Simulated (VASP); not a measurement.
Calculation: rev-vdW-DF2, VASP's PBE PAW potentials (set 64) (plane waves; VASP).

The input files of a VASP run:

**KPOINTS**
```
Automatic mesh
0
Gamma
8 8 8
0 0 0
```

### INCAR
```
# general
SYSTEM    =  MgSe
PREC      =  Accurate
ENCUT     =  520
LREAL     =  F
LASPH     =  T

# electronic loop
EDIFF     =  1E-7
NELM      =  100
ALGO      =  Normal
LMAXMIX   =  4

# smearing
ISMEAR    =  0
SIGMA     =  0.05

# functional
GGA       =  MK
LUSE_VDW  =  T
AGGAC     =  0.0
PARAM1    =  0.1234568
PARAM2    =  0.7114
ZAB_VDW   =  -1.8867

# ions
ISIF      =  2

# output
LWAVE     =  F
LCHARG    =  F
```

POSCAR:
```
MgSe
1
    0.0000000000     2.6821593098     2.6821593098
    2.6821593098     0.0000000000     2.6821593098
    2.6821593098     2.6821593098     0.0000000000
Mg Se
1 1
Direct
  0.0000000000   0.0000000000   0.0000000000
  0.5000000000   0.5000000000   0.5000000000
```

POTCAR, in this order: Mg Se (PBE.64 set). Program: vasp_std.

The run wrote:

File OSZICAR:
```
       N       E                     dE             d eps       ncg     rms          rms(c)
DAV:   1     0.263015180832E+02    0.26302E+02   -0.35524E+03   464   0.806E+02
DAV:   2    -0.429018569772E+01   -0.30592E+02   -0.29158E+02   592   0.103E+02
DAV:   3    -0.525270649162E+01   -0.96252E+00   -0.96252E+00   584   0.251E+01
DAV:   4    -0.525542819948E+01   -0.27217E-02   -0.27217E-02   736   0.147E+00
DAV:   5    -0.525542991456E+01   -0.17151E-05   -0.17151E-05   544   0.324E-02    0.301E+00
DAV:   6    -0.498990647306E+01    0.26552E+00   -0.57312E-01   488   0.364E+00    0.191E+00
DAV:   7    -0.495022946113E+01    0.39677E-01   -0.23690E-01   616   0.249E+00    0.958E-01
DAV:   8    -0.495086316517E+01   -0.63370E-03   -0.86531E-03   512   0.763E-01    0.225E-01
DAV:   9    -0.495082482310E+01    0.38342E-04   -0.11004E-04   688   0.837E-02    0.131E-01
DAV:  10    -0.495084423686E+01   -0.19414E-04   -0.16911E-04   568   0.761E-02    0.293E-02
DAV:  11    -0.495083835525E+01    0.58816E-05   -0.25793E-05   552   0.262E-02    0.101E-02
DAV:  12    -0.495083859352E+01   -0.23827E-06   -0.17882E-06   576   0.848E-03    0.155E-03
DAV:  13    -0.495083855357E+01    0.39949E-07   -0.11832E-08   368   0.103E-03
   1 F= -.49508386E+01 E0= -.49508386E+01  d E =-.175575E-17
```

### OUTCAR
```
------------------------ aborting loop because EDIFF is reached ----------------------------------------
  FORCE on cell =-STRESS in cart. coord.  units (eV):
  Direction    XX          YY          ZZ          XY          YZ          ZX
  --------------------------------------------------------------------------------------
  Total        1.0756569      1.0756569      1.0756569     -0.0000000      0.0000000     -0.0000000
  in kB       44.6581397     44.6581397     44.6581397     -0.0000000      0.0000000     -0.0000000
  external PRESSURE =      44.6581397 kB  Pullay stress =       0.0000000 kB
  volume of cell :       38.59
      direct lattice vectors                 reciprocal lattice vectors
     0.000000000  2.682159310  2.682159310    -0.186416966  0.186416966  0.186416966
     2.682159310  0.000000000  2.682159310     0.186416966 -0.186416966  0.186416966
     2.682159310  2.682159310  0.000000000     0.186416966  0.186416966 -0.186416966
 POSITION                                       TOTAL-FORCE (eV/Angst)
 -----------------------------------------------------------------------------------
      0.00000      0.00000      0.00000        -0.000000     -0.000000     -0.000000
      2.68216      2.68216      2.68216         0.000000      0.000000      0.000000
 -----------------------------------------------------------------------------------
    total drift:                                0.000000      0.000000      0.000000
  FREE ENERGIE OF THE ION-ELECTRON SYSTEM (eV)
  ---------------------------------------------------
  free  energy   TOTEN  =        -4.9508385536 eV

  energy  without entropy=       -4.9508385536  energy(sigma->0) =       -4.95083855
```
(Selected blocks of OUTCAR.)

The compound is MgSe in the rock salt structure. This cell is one point of a volume scan, at 0.94 of the reference volume.
